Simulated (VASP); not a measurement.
Method: LDA (Ceperley-Alder, Perdew-Zunger), VASP's LDA PAW potentials (set 64) (plane waves; VASP).

Input for VASP

**POSCAR**
```
MnAs
1
    3.7474800000     0.0000000000     0.0000000000
   -1.8737400000     3.2454130000     0.0000000000
    0.0000000000     0.0000000000     5.7162300000
Mn As
2 2
Direct
  0.0101960000   0.0136840000  -0.0071340000
  0.0151480000   0.0019370000   0.5192440000
  0.6443760000   0.3195980000   0.7444530000
  0.3302800000   0.6647810000   0.2434370000
```

INCAR:
```
SYSTEM = MnAs
PREC = Accurate
ENCUT = 180
EDIFF = 1E-6
NELM = 100
ALGO = Normal
LREAL = .FALSE.
LASPH = .TRUE.
ISMEAR = -1
SIGMA = 0.1
LMAXMIX = 4
LWAVE = .FALSE.
LCHARG = .FALSE.
ISIF = 2
ISPIN = 2
LORBIT = 11
```

KPOINTS:
```
Automatic mesh
0
Gamma
5 5 3
0 0 0
```

POTCAR, in this order: Mn_pv As (LDA.64 set). Program: vasp_std. The INCAR's line for the spin-polarised start is left out here.

At this cut-off the stress carries a Pulay error, which pulls relaxed volumes low. The run has a spin-polarised start. The two Mn moments end up parallel. Other spin orders were not tried in this run.

### Question
Estimate the energy per atom (σ→0), cell moment, pressure, largest force, band gap (on the k-mesh).

### Answer

```yaml
energy per atom (σ→0): -614.1 kJ/mol of atoms
cell_moment: 5.54 μB
band gap (on the k-mesh): none (metal, semimetal or under 0.01 eV)
pressure: -172.44 GPa
largest_force: 0.577 eV/Å
```

**OSZICAR**
```
...
DAV:  10    -0.255119226686E+02    0.17549E-01   -0.18139E-01  4150   0.342E+00    0.140E+00
DAV:  11    -0.255218834331E+02   -0.99608E-02   -0.14294E-02  4284   0.887E-01    0.570E-01
DAV:  12    -0.255238840354E+02   -0.20006E-02   -0.25342E-03  4454   0.397E-01    0.250E-01
DAV:  13    -0.255236736177E+02    0.21042E-03   -0.98033E-04  4394   0.221E-01    0.722E-02
DAV:  14    -0.255236851388E+02   -0.11521E-04   -0.87329E-05  4112   0.569E-02    0.358E-02
DAV:  15    -0.255236846524E+02    0.48643E-06   -0.15019E-05  4126   0.308E-02    0.117E-02
DAV:  16    -0.255236844184E+02    0.23392E-06   -0.35295E-06  2808   0.136E-02
   1 F= -.25523684E+02 E0= -.25457279E+02  d E =-.132811E+00  mag=     5.5388
```

The structure comes from a computed database's MnAs entry; how it stands against other phases isn't given here. The cell was not relaxed at this level, atoms are displaced from their ideal sites. The k-mesh is coarse (spacing up to 0.39 per Å, 2π included), so the numbers may not be converged in it. The run is one of a series of settings, with ENCUT = 180 eV against 300 eV in the base run. This cut-off is far too low for the Mn_pv potential: the huge negative pressure is mostly Pulay error, not a property of MnAs, and the energy isn't converged either.
